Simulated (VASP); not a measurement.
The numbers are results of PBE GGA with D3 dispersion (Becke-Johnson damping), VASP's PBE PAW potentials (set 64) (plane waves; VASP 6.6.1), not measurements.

A VASP calculation is set up with these files.

**INCAR**
```
SYSTEM = Y
PREC = Accurate; ENCUT = 520; LREAL = .FALSE.
LASPH = .TRUE.; ICHARG = 11
EDIFF = 1E-7; NELM = 100; ALGO = Normal
LMAXMIX = 4
ISMEAR = 0; SIGMA = 0.05
GGA = PE; IVDW = 12
LWAVE = .FALSE.; LCHARG = .FALSE.; LORBIT = 11
```

### POSCAR
```
Y
1
    1.8037994644    -3.1242725854    -0.0000000000
    1.8037994644     3.1242725854     0.0000000000
    0.0000000000     0.0000000000     5.5595217762
Y
2
Direct
  0.3333330000   0.6666670000   0.2500000000
  0.6666670000   0.3333330000   0.7500000000
```

**KPOINTS**
```
k-points along high-symmetry lines
10
Line-mode
Reciprocal
  0.000000   0.000000   0.000000 ! GAMMA
 -0.000000   0.500000   0.000000 ! M

 -0.000000   0.500000   0.000000 ! M
 -0.333333   0.666667   0.000000 ! K

 -0.333333   0.666667   0.000000 ! K
  0.000000   0.000000   0.000000 ! GAMMA

  0.000000   0.000000   0.000000 ! GAMMA
  0.000000   0.000000   0.500000 ! A

  0.000000   0.000000   0.500000 ! A
 -0.000000   0.500000   0.500000 ! L

 -0.000000   0.500000   0.500000 ! L
 -0.333333   0.666667   0.500000 ! H

 -0.333333   0.666667   0.500000 ! H
  0.000000   0.000000   0.500000 ! A

 -0.000000   0.500000   0.500000 ! L
 -0.000000   0.500000   0.000000 ! M

 -0.333333   0.666667   0.500000 ! H
 -0.333333   0.666667   0.000000 ! K
```

POTCAR, in this order: Y_sv (PBE.64 set). Program: vasp_std. Read from the step before: CHGCAR.

The run wrote:

### OSZICAR
```
       N       E                     dE             d eps       ncg     rms          rms(c)
DAV:   1     0.897169841767E+02    0.89717E+02   -0.11905E+04  2700   0.140E+03
DAV:   2    -0.511202483627E+01   -0.94829E+02   -0.93635E+02  3309   0.289E+02
DAV:   3    -0.129593634829E+02   -0.78473E+01   -0.77374E+01  5116   0.493E+01
DAV:   4    -0.131239045382E+02   -0.16454E+00   -0.16444E+00  3078   0.818E+00
DAV:   5    -0.131291329549E+02   -0.52284E-02   -0.52280E-02  4047   0.102E+00
DAV:   6    -0.131291846865E+02   -0.51732E-04   -0.51731E-04  3281   0.112E-01
DAV:   7    -0.131291864264E+02   -0.17399E-05   -0.17396E-05  4285   0.167E-02
DAV:   8    -0.131291864662E+02   -0.39795E-07   -0.39914E-07  2833   0.221E-03
   1 F= -.13832466E+02 E0= -.13829910E+02  d E =-.511086E-02
```

OUTCAR:
```
 val. band max:        3.2641789470   @ k =  -0.2593   0.6296   0.5000

 cond. band min:       3.3228504734   @ k =   0.0000   0.5000   0.5000



 k-point     1 :       0.0000    0.0000    0.0000
  band No.  band energies     occupation
      1     -39.3477      2.00000
      2     -39.2517      2.00000
      3     -19.6943      2.00000
      4     -19.1405      2.00000
      5     -19.1405      2.00000
      6     -19.0277      2.00000
      7     -19.0277      2.00000
      8     -18.9748      2.00000
      9      -1.5264      2.00000
     10       1.3237      2.00000
     11       4.3910      0.00000
     12       4.9895      0.00000
     13       4.9895      0.00000
     14       5.4701      0.00000
     15       5.6689      0.00000

 k-point     2 :       0.0000    0.0556    0.0000
  band No.  band energies     occupation
      1     -39.3459      2.00000
      2     -39.2512      2.00000
      3     -19.6878      2.00000
      4     -19.1529      2.00000
      5     -19.1449      2.00000
      6     -19.0410      2.00000
      7     -19.0291      2.00000
      8     -18.9781      2.00000
      9      -1.4577      2.00000
     10       1.3872      2.00000
     11       4.3065      0.00000
     12       4.7982      0.00000
     13       5.0532      0.00000
     14       5.5847      0.00000
     15       5.6232      0.00000

 k-point     3 :       0.0000    0.1111    0.0000
  band No.  band energies     occupation
      1     -39.3405      2.00000
      2     -39.2496      2.00000
      3     -19.6688      2.00000
      4     -19.1888      2.00000
      5     -19.1575      2.00000
      6     -19.0788      2.00000
      7     -19.0333      2.00000
      8     -18.9879      2.00000
      9      -1.2558      2.00000
     10       1.5685      2.00000
     11       4.0747      0.00000
     12       4.4395      0.00000
     13       5.2427      0.00000
     14       5.3889      0.00000
     15       5.7209      0.00000

...
```

The density is held fixed in this step and the k-points lie only along high-symmetry lines, not on a mesh that fills the zone. So its total energy and stress have no physical meaning, and the Fermi level and occupations are only those of this path.

The crystal is elemental Y in the hcp structure, a metal. The "val. band max" and "cond. band min" above are only the sampled levels just below and above this path's Fermi level, so the difference between them is no band gap. It was relaxed first, which changed the volume by -5 %.
